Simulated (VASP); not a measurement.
Calculation: LDA (Ceperley-Alder, Perdew-Zunger), VASP's LDA PAW potentials (set 64) (plane waves; VASP).

Input for VASP

File POSCAR:
```
Li3BrO
1
    3.8699744464     0.0000000000    -0.0000000000
   -0.0000000000     3.8699744464     0.0000000000
   -0.0000000000     0.0000000000     3.8699744464
Li Br O
3 1 1
Direct
  0.5000000000   0.0000000000   0.0000000000
  0.0000000000   0.5000000000   0.0000000000
  0.0000000000   0.0000000000   0.5000000000
  0.5000000000   0.5000000000   0.5000000000
  0.0000000000   0.0000000000   0.0000000000
```

File KPOINTS:
```
Automatic
0
gamma
6 6 6
```

### INCAR
```
ALGO=Normal
EDIFF=1E-8
ENCUT=520
IBRION=8
ISMEAR=0
LASPH=.TRUE.
LCHARG=.FALSE.
LEPSILON=.TRUE.
LMAXMIX=4
LREAL=.FALSE.
LWAVE=.FALSE.
NELM=100
NSW=1
PREC=Accurate
SIGMA=0.01
SYSTEM=Li3BrO
```

POTCAR, in this order: Li_sv Br O (LDA.64 set). Program: vasp_std.

Output of the run:

### OUTCAR
```
 ion  position               nearest neighbor table
   1  0.500  0.000  0.000-   5 1.93   5 1.93
   2  0.000  0.500  0.000-   5 1.93   5 1.93
   3  0.000  0.000  0.500-   5 1.93   5 1.93
   4  0.500  0.500  0.500-
   5  0.000  0.000  0.000-   1 1.93   2 1.93   3 1.93   3 1.93   2 1.93   1 1.93
  LATTYP: Found a simple cubic cell.
 ALAT       =     3.8699744464
 Subroutine PRICEL returns:
 Original cell was already a primitive cell.
 Subroutine GETGRP returns: Found 48 space group operations
The static configuration has the point symmetry O_h .
The dynamic configuration has the point symmetry O_h .
 Subroutine INISYM returns: Found 48 space group operations
 Subroutine IBZKPT returns following result:
 Found     20 irreducible k-points:

 Following reciprocal coordinates:
            Coordinates               Weight
  0.000000  0.000000  0.000000      1.000000
  0.166667  0.000000  0.000000      6.000000
  0.333333  0.000000  0.000000      6.000000
  0.500000  0.000000  0.000000      3.000000
  0.166667  0.166667  0.000000     12.000000
  0.333333  0.166667  0.000000     24.000000
  0.500000  0.166667  0.000000     12.000000
  0.333333  0.333333  0.000000     12.000000
  0.500000  0.333333  0.000000     12.000000
  0.500000  0.500000  0.000000      3.000000
  0.166667  0.166667  0.166667      8.000000
  0.333333  0.166667  0.166667     24.000000
  0.500000  0.166667  0.166667     12.000000
  0.333333  0.333333  0.166667     24.000000
  0.500000  0.333333  0.166667     24.000000
  0.500000  0.500000  0.166667      6.000000
  0.333333  0.333333  0.333333      8.000000
  0.500000  0.333333  0.333333     12.000000
  0.500000  0.500000  0.333333      6.000000
  0.500000  0.500000  0.500000      1.000000
 Subroutine IBZKPT_HF returns following result:
   k-points           NKPTS =     20   k-points in BZ     NKDIM =     20   number of bands    NBANDS=     15
   number of dos      NEDOS =    301   number of ions     NIONS =      5
   total plane-waves  NPLWV =  27000
   dimension x,y,z NGX =    30 NGY =   30 NGZ =   30
   dimension x,y,z NGXF=    60 NGYF=   60 NGZF=   60
   ions per type =               3   1   1
   PREC   = accura    normal or accurate (medium, high low for compatibility)
   ISTART =      0    job   : 0-new  1-cont  2-samecut
   ICHARG =      2    charge: 1-file 2-atom 10-const
   ISPIN  =      1    spin polarized calculation?
   LNONCOLLINEAR =      F non collinear calculations
   LSORBIT =      F    spin-orbit coupling
   INIWAV =      1    electr: 0-lowe 1-rand  2-diag
   ENCUT  =  520.0 eV  38.22 Ry    6.18 a.u.   7.20  7.20  7.20*2*pi/ulx,y,z
   NELM   =    100;   NELMIN=  2; NELMDL= -5     # of ELM steps
   EDIFF  = 0.1E-07   stopping-criterion for ELM
   LREAL  =      F    real-space projection
   NLSPLINE    = F    spline interpolate recip. space projectors
   LMAXMIX     =    4 max onsite mixed and CHGCAR
   VOSKOWN=      0    Vosko Wilk Nusair interpolation
   EDIFFG = 0.1E-06   stopping-criterion for IOM
   NSW    =      1    number of steps for IOM
   NBLOCK =      1;   KBLOCK =      1    inner block; outer block
   IBRION =      8    ionic relax: 0-MD 1-quasi-New 2-CG
   NFREE  =      0    steps in history (QN), initial steepest desc. (CG)
   ISIF   =      2    stress and relaxation
   ISYM   =      2    0-nonsym 1-usesym 2-fastsym
   TEIN   =    0.0    initial temperature
   TEBEG  =    0.0;   TEEND  =   0.0 temperature during run
   SMASS  =  -3.00    Nose mass-parameter (am)
   PSTRESS=    0.0 pullay stress
   NELECT =      22.0000    total number of electrons
   EFERMI =   0.00;   METHOD = LEGACY
   ISMEAR =     0;   SIGMA  =   0.01  broadening in eV -4-tet -1-fermi 0-gaus
   IALGO  =     38    algorithm
...
```

**OUTCAR**
```


 HEAD OF MICROSCOPIC STATIC DIELECTRIC TENSOR (INDEPENDENT PARTICLE, excluding Hartree and local field effects)
 ------------------------------------------------------
           4.043257    -0.000000    -0.000000
          -0.000000     4.043257    -0.000000
           0.000000    -0.000000     4.043257
 ------------------------------------------------------

 MACROSCOPIC STATIC DIELECTRIC TENSOR (including local field effects in DFT)
 ------------------------------------------------------
           3.758684     0.000000    -0.000000
           0.000000     3.758684     0.000000
           0.000000     0.000000     3.758684
 ------------------------------------------------------

 PIEZOELECTRIC TENSOR (including local field effects)  for field in x, y, z        (e  Angst)
          XX          YY          ZZ          XY          YZ          ZX
  --------------------------------------------------------------------------------
  x     0.00000     0.00000     0.00000     0.00000     0.00000     0.00000
  y     0.00000     0.00000     0.00000     0.00000     0.00000     0.00000
  z     0.00000     0.00000     0.00000     0.00000     0.00000     0.00000

 PIEZOELECTRIC TENSOR (including local field effects)  for field in x, y, z        (C/m^2)
          XX          YY          ZZ          XY          YZ          ZX
  --------------------------------------------------------------------------------
  x     0.00000     0.00000     0.00000     0.00000     0.00000     0.00000
  y     0.00000     0.00000     0.00000     0.00000     0.00000     0.00000
  z     0.00000     0.00000     0.00000     0.00000     0.00000     0.00000

 BORN EFFECTIVE CHARGES (including local field effects) (in |e|, cummulative output)
 ---------------------------------------------------------------------------------
 ion    1
    1     0.96152    -0.00000    -0.00000
    2     0.00000     1.22323    -0.00000
    3    -0.00000    -0.00000     1.22323
 ion    2
    1     1.22323     0.00000    -0.00000
    2    -0.00000     0.96152    -0.00000
    3     0.00000     0.00000     1.22323
 ion    3
    1     1.22323    -0.00000    -0.00000
    2    -0.00000     1.22323    -0.00000
    3    -0.00000    -0.00000     0.96152
 ion    4
    1    -1.19686    -0.00000    -0.00000
    2    -0.00000    -1.19686     0.00000
    3     0.00000     0.00000    -1.19686
 ion    5
    1    -2.21112     0.00000    -0.00000
    2     0.00000    -2.21112     0.00000
    3    -0.00000     0.00000    -2.21112

   1 f  =   15.401420 THz    96.769974 2PiTHz  513.736065 cm-1    63.695126 meV

   2 f  =   15.401420 THz    96.769974 2PiTHz  513.736065 cm-1    63.695126 meV

   3 f  =   15.401420 THz    96.769974 2PiTHz  513.736065 cm-1    63.695126 meV

   4 f  =   11.104727 THz    69.773057 2PiTHz  370.413821 cm-1    45.925440 meV

   5 f  =   11.104727 THz    69.773057 2PiTHz  370.413821 cm-1    45.925440 meV

   6 f  =   11.104727 THz    69.773057 2PiTHz  370.413821 cm-1    45.925440 meV

   7 f  =    8.158804 THz    51.263280 2PiTHz  272.148420 cm-1    33.742088 meV

   8 f  =    8.158804 THz    51.263280 2PiTHz  272.148420 cm-1    33.742088 meV

   9 f  =    8.158804 THz    51.263280 2PiTHz  272.148420 cm-1    33.742088 meV

  10 f  =    5.118204 THz    32.158625 2PiTHz  170.724915 cm-1    21.167182 meV

  11 f  =    5.118204 THz    32.158625 2PiTHz  170.724915 cm-1    21.167182 meV

  12 f  =    5.118204 THz    32.158625 2PiTHz  170.724915 cm-1    21.167182 meV

  13 f/i=    0.100502 THz     0.631470 2PiTHz    3.352370 cm-1     0.415641 meV

  14 f/i=    0.100502 THz     0.631470 2PiTHz    3.352370 cm-1     0.415641 meV

  15 f/i=    0.100502 THz     0.631470 2PiTHz    3.352370 cm-1     0.415641 meV

 MACROSCOPIC STATIC DIELECTRIC TENSOR IONIC CONTRIBUTION
 ------------------------------------------------------
           7.739752     0.000000     0.000000
           0.000000     7.739752    -0.000000
           0.000000    -0.000000     7.739752
 ------------------------------------------------------

 ELASTIC MODULI CONTR FROM IONIC RELAXATION (kBar)
 Direction    XX          YY          ZZ          XY          YZ          ZX
 --------------------------------------------------------------------------------
 XX           0.0000      0.0000      0.0000      0.0000      0.0000      0.0000
 YY           0.0000      0.0000      0.0000      0.0000      0.0000      0.0000
 ZZ           0.0000      0.0000      0.0000      0.0000      0.0000      0.0000
 XY           0.0000      0.0000      0.0000      0.0000      0.0000      0.0000
 YZ           0.0000      0.0000      0.0000      0.0000      0.0000      0.0000
 ZX           0.0000      0.0000      0.0000      0.0000      0.0000      0.0000
 --------------------------------------------------------------------------------

 PIEZOELECTRIC TENSOR IONIC CONTR  for field in x, y, z        (C/m^2)
          XX          YY          ZZ          XY          YZ          ZX
  --------------------------------------------------------------------------------
  x     0.00000     0.00000     0.00000     0.00000     0.00000     0.00000
  y     0.00000     0.00000     0.00000     0.00000     0.00000     0.00000
  z     0.00000     0.00000     0.00000     0.00000     0.00000     0.00000
```
(Selected blocks of OUTCAR.)

The structure comes from a computed database's Li3BrO entry (Pm-3m); how it stands against other phases isn't given here. It was relaxed first, which changed the volume by -6 %.
